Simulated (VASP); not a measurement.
Calculation: PBE GGA, VASP's PBE PAW potentials (set 64) (plane waves; VASP).

The input files of a VASP run:

**INCAR**
```
! general
SYSTEM     = AlGa31As32
PREC       = Normal
ENCUT      = 400
LREAL      = Auto
LASPH      = T
ISYM       = 0
NELECT     = 259.0

! electronic loop
EDIFF      = 1E-6
NELM       = 100
NELMIN     = 4
ALGO       = Fast
LMAXMIX    = 4

! smearing
ISMEAR     = 0
SIGMA      = 0.05

! functional
GGA        = PE

! spin
ISPIN      = 2
MAGMOM     = 64*0.0156
NUPDOWN    = 1

! output
LWAVE      = T
LCHARG     = F
LORBIT     = 11

! other
LHYPERFINE = T
```

File POSCAR:
```
AlGa31As32
1.0
 11.5222104216   0.0000000000   0.0000000000
  0.0000000000  11.5222104216   0.0000000000
  0.0000000000   0.0000000000  11.5222104216
Ga As Al
31 32 1
Cartesian
  5.7612661968   0.0012926964   0.0016536826
  8.6412256043   2.8790571239   0.0004834143
  8.6410448496  11.5194865215   2.8815975535
 11.5218995166  11.5218054424  11.5220203362
  2.8827552845   2.8815493285   0.0044794149
  5.7600571551   5.7599442594   0.0018091322
  8.6410789887   8.6414622463   0.0022638735
  2.8824716664   0.0047490714   2.8824877745
  5.7654929630   2.8904097262   2.8907077321
  8.6406565741   5.7673734891   2.8846161814
  5.7602780359   0.0005157814   5.7600869838
  8.6395252118   2.8839884341   5.7652499607
  8.6410667245   0.0021750096   8.6405891381
 11.5213116661   5.7613874900   0.0025879207
  2.8795141017   8.6423069303   0.0001498463
  0.0032818355   2.8820347142   2.8818475786
  2.8864682073   5.7621614703   2.8862110604
  5.7655413171   8.6411755863   2.8831721039
 11.5207204051  11.5219568638   5.7616410823
  2.8849352752   2.8859784961   5.7622794934
  8.6343798581   8.6339439498   5.7650617696
  2.8808378608  11.5199272334   8.6410247203
  5.7648596643   2.8817353845   8.6421508700
  8.6438543874   5.7533358258   8.6459536557
 11.5198816630   8.6418159124   2.8813615383
  0.0003533067   5.7604423115   5.7598138522
  2.8829911810   8.6410477705   5.7636078971
 11.5211743179   2.8798633767   8.6410686095
  2.8748306054   5.7703652472   8.6475458950
  5.7572573041   8.6410848720   8.6428302541
  0.0011098758   8.6428776484   8.6405621185
  7.1984501399   1.4421906004   1.4434785900
 10.0813241953   4.3222867408   1.4412718459
 10.0816922170   1.4412140263   4.3228959293
  1.4390847978   1.4393186238   1.4389233532
  4.3239366349   4.3218732709   1.4427230568
  7.1999438873   7.2001448289   1.4386324439
 10.0828712929  10.0829888586   1.4388379448
  4.3234201196   1.4436685636   4.3230094150
  7.1956246715   4.3354456973   4.3352201558
 10.0822311062   7.2021096734   4.3248949786
  7.1996377387   1.4397927662   7.1999830951
 10.0848488061   4.3210878721   7.2003814329
 10.0832172887   1.4392123280  10.0830108522
  1.4405013741   7.1990251627   1.4413983240
  4.3223130091  10.0831045162   1.4406002289
  1.4417818650   4.3222760574   4.3228612313
  4.3285438299   7.1982146996   4.3290341599
  7.2017171613  10.0812672560   4.3246589127
  1.4410780930   1.4408044728   7.1992697274
  4.3235715514   4.3306156835   7.2032506027
  7.1938121034   7.1909950554   7.2022846866
 10.0795793939  10.0807011744   7.1985915958
  4.3223081514   1.4402712594  10.0822553846
  7.1997776068   4.3201681623  10.0855972093
 10.0836570592   7.1997777716  10.0833503460
  1.4401798572  10.0834478539   4.3227474875
  1.4375147884   7.2019034673   7.1988899853
  4.3223141671  10.0829790255   7.2005133426
  1.4380992110   4.3211220066  10.0848414353
  4.3219947092   7.2017269482  10.0861791201
  7.1994268454  10.0834317597  10.0829373647
  1.4390835062  10.0830536388  10.0829067064
  5.7555222286   5.7622807309   5.7703193831
```

File KPOINTS:
```
kpoints
0
Gamma
 1 1 1
0 0 0
```

POTCAR, in this order: Ga As Al (PBE.64 set). Program: vasp_gam. Read from the step before: WAVECAR.

Output of the run:

### OSZICAR
```
       N       E                     dE             d eps       ncg     rms          rms(c)
DAV:   1    -0.251857742668E+03   -0.25186E+03   -0.10811E-05   736   0.642E-03    0.274E-03
RMM:   2    -0.251857742407E+03    0.26130E-06   -0.15606E-06   418   0.228E-03    0.123E-03
RMM:   3    -0.251857742343E+03    0.63344E-07   -0.69280E-07   464   0.117E-03    0.565E-04
RMM:   4    -0.251857742357E+03   -0.13864E-07   -0.19228E-07   256   0.607E-04
   1 F= -.25185774E+03 E0= -.25183843E+03  d E =-.386325E-01  mag=     1.0000
```

OUTCAR:
```
------------------------ aborting loop because EDIFF is reached ----------------------------------------
  FORCE on cell =-STRESS in cart. coord.  units (eV):
  Direction    XX          YY          ZZ          XY          YZ          ZX
  --------------------------------------------------------------------------------------
  Total       41.9925778     41.9759692     41.9766790      0.1677627      0.0144902      0.0246240
  in kB       43.9820746     43.9646792     43.9654227      0.1757109      0.0151767      0.0257906
  external PRESSURE =      43.9707255 kB  Pullay stress =       0.0000000 kB
  volume of cell :     1529.70
      direct lattice vectors                 reciprocal lattice vectors
    11.522210422  0.000000000  0.000000000     0.086788903  0.000000000  0.000000000
     0.000000000 11.522210422  0.000000000     0.000000000  0.086788903  0.000000000
     0.000000000  0.000000000 11.522210422     0.000000000  0.000000000  0.086788903
 POSITION                                       TOTAL-FORCE (eV/Angst)
 -----------------------------------------------------------------------------------
      5.76127      0.00129      0.00165        -0.003295      0.007204      0.002873
      8.64123      2.87906      0.00048         0.000876     -0.002489      0.003870
      8.64104     11.51949      2.88160         0.000920      0.005436      0.004220
     11.52190     11.52181     11.52202         0.001736      0.002884     -0.001219
      2.88276      2.88155      0.00448         0.001067     -0.000698      0.000008
      5.76006      5.75994      0.00181         0.000051     -0.001176      0.002460
      8.64108      8.64146      0.00226        -0.000853     -0.000318     -0.006203
      2.88247      0.00475      2.88249         0.000021      0.003798      0.000318
      5.76549      2.89041      2.89071        -0.004823     -0.008566     -0.008087
      8.64066      5.76737      2.88462         0.000155     -0.000921      0.000052
      5.76028      0.00052      5.76009         0.000637      0.002231      0.000387
      8.63953      2.88399      5.76525         0.000314     -0.001426      0.001867
      8.64107      0.00218      8.64059         0.000120      0.000225      0.001865
     11.52131      5.76139      0.00259         0.001666     -0.006608      0.003939
      2.87951      8.64231      0.00015         0.000575      0.002191      0.005003
      0.00328      2.88203      2.88185        -0.000628     -0.001355      0.000552
      2.88647      5.76216      2.88621        -0.004639     -0.007959     -0.004136
      5.76554      8.64118      2.88317         0.001846      0.004581     -0.003861
     11.52072     11.52196      5.76164         0.000697      0.004802     -0.000014
      2.88494      2.88598      5.76228         0.004046      0.003092      0.005252
      8.63438      8.63394      5.76506        -0.002954     -0.001665     -0.001119
      2.88084     11.51993      8.64102        -0.000563      0.005871      0.000995
      5.76486      2.88174      8.64215        -0.007338      0.005041     -0.006546
      8.64385      5.75334      8.64595        -0.004448      0.000771     -0.003589
     11.51988      8.64182      2.88136         0.004171      0.001503      0.004014
      0.00035      5.76044      5.75981         0.001535     -0.000748      0.000874
      2.88299      8.64105      5.76361        -0.007060      0.006321      0.003941
     11.52117      2.87986      8.64107         0.003629     -0.003496      0.002399
      2.87483      5.77037      8.64755         0.003344     -0.004510     -0.002649
      5.75726      8.64108      8.64283         0.002298     -0.001601      0.000171
      0.00111      8.64288      8.64056        -0.004828      0.000455     -0.000987
      7.19845      1.44219      1.44348         0.004570     -0.011620     -0.000416
     10.08132      4.32229      1.44127        -0.003735      0.008463      0.010244
     10.08169      1.44121      4.32290        -0.001205     -0.001581     -0.001080
      1.43908      1.43932      1.43892         0.002392      0.000666      0.005986
      4.32394      4.32187      1.44272        -0.005175      0.007020     -0.003075
      7.19994      7.20014      1.43863        -0.000578      0.001305      0.006461
     10.08287     10.08299      1.43884        -0.002104     -0.001797      0.005346
      4.32342      1.44367      4.32301         0.001804     -0.011451      0.001481
      7.19562      4.33545      4.33522        -0.003092     -0.009029     -0.009799
     10.08223      7.20211      4.32489         0.006459     -0.004805     -0.010441
      7.19964      1.43979      7.19998        -0.001595     -0.003165     -0.003179
     10.08485      4.32109      7.20038        -0.004174      0.006141      0.002136
     10.08322      1.43921     10.08301        -0.006070     -0.000772     -0.002052
      1.44050      7.19903      1.44140        -0.001652      0.003569      0.007570
      4.32231     10.08310      1.44060         0.003980     -0.002157      0.009687
      1.44178      4.32228      4.32286        -0.006097      0.007480     -0.005048
      4.32854      7.19821      4.32903         0.015072     -0.020522      0.011496
      7.20172     10.08127      4.32466        -0.009066      0.007195     -0.006427
      1.44108      1.44080      7.19927        -0.006981     -0.012590     -0.002196
      4.32357      4.33062      7.20325         0.007803     -0.005136     -0.015634
      7.19381      7.19100      7.20228        -0.002951      0.002912     -0.007884
     10.07958     10.08070      7.19859         0.006683      0.008057      0.008263
      4.32231      1.44027     10.08226         0.002455     -0.003545      0.006212
      7.19978      4.32017     10.08560         0.006368      0.004364      0.001019
     10.08366      7.19978     10.08335        -0.005484      0.004528     -0.001745
      1.44018     10.08345      4.32275         0.001399     -0.001592     -0.000559
      1.43751      7.20190      7.19889         0.003606     -0.002938      0.003851
      4.32231     10.08298      7.20051         0.002215      0.001420     -0.003247
      1.43810      4.32112     10.08484         0.006230      0.012703      0.002204
      4.32199      7.20173     10.08618        -0.006991     -0.001674     -0.002878
      7.19943     10.08343     10.08294         0.002213     -0.001049      0.002183
      1.43908     10.08305     10.08291         0.000461     -0.001993     -0.001274
      5.75552      5.76228      5.77032         0.004965      0.008727     -0.013855
 -----------------------------------------------------------------------------------
    total drift:                                0.012656      0.007966      0.030698
  FREE ENERGIE OF THE ION-ELECTRON SYSTEM (eV)
  ---------------------------------------------------
  free  energy   TOTEN  =      -251.8577423571 eV

  energy  without entropy=     -251.8191098910  energy(sigma->0) =     -251.83842612

 total charge

# of ion       s       p       d       tot
------------------------------------------
    1        1.083   1.145   0.127   2.355
    2        1.097   1.138   0.126   2.361
    3        1.097   1.137   0.126   2.359
    4        1.090   1.144   0.127   2.361
    5        1.097   1.137   0.126   2.360
    6        1.091   1.144   0.127   2.362
    7        1.097   1.138   0.126   2.360
    8        1.097   1.137   0.125   2.359
    9        1.096   1.136   0.126   2.358
   10        1.096   1.136   0.126   2.358
   11        1.091   1.143   0.127   2.361
   12        1.096   1.137   0.126   2.358
   13        1.097   1.137   0.126   2.360
   14        1.083   1.146   0.128   2.356
   15        1.097   1.138   0.126   2.361
   16        1.097   1.137   0.126   2.360
   17        1.096   1.136   0.126   2.358
   18        1.096   1.136   0.126   2.358
   19        1.083   1.144   0.127   2.354
   20        1.096   1.137   0.126   2.358
...
```
(Selected blocks of OUTCAR.)

The cell is charged, with a uniform compensating background, so its uncorrected total energy and pressure aren't those of an isolated defect.  The supercell is sampled at Γ alone, which is coarse: total energies, pressure and levels can be off, energies of defects by several tenths of an eV.

The cell is a supercell with a defect, built from GaAs (zinc blende): Al_Ga, charge -3. Al has as many valence electrons as the Ga it replaces, so the three extra electrons fill conduction-band states spread over the host. This isn't a charge state bound to the defect.
